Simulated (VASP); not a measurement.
Data:

```
LiH
1.0
    0.00000     2.02918     2.02918
    1.99919     0.02999     1.99919
    1.99919     1.99919     0.02999
Li H
1 1
Direct
  0.00000   0.00000   0.00000
  0.50000   0.50000   0.50000
```

The numbers are results of PBE GGA, VASP's PBE PAW potentials (set 64) (plane waves; VASP), not measurements. Settings: 600 eV cut-off, 10×10×10 Γ-centred mesh, Gaussian smearing of 0.050 eV, potentials Li_sv H.

### Question
What does the run give for the energy per atom (σ→0)?

### Answer

```
Quantity                       Result
---------------------  --------------
energy per atom (σ→0)  -3.062 eV/atom
```

The absolute energy has meaning only against runs of the same code, potentials and settings.

The compound is LiH in the rock salt structure. This cell was strained or had an atom moved on purpose.
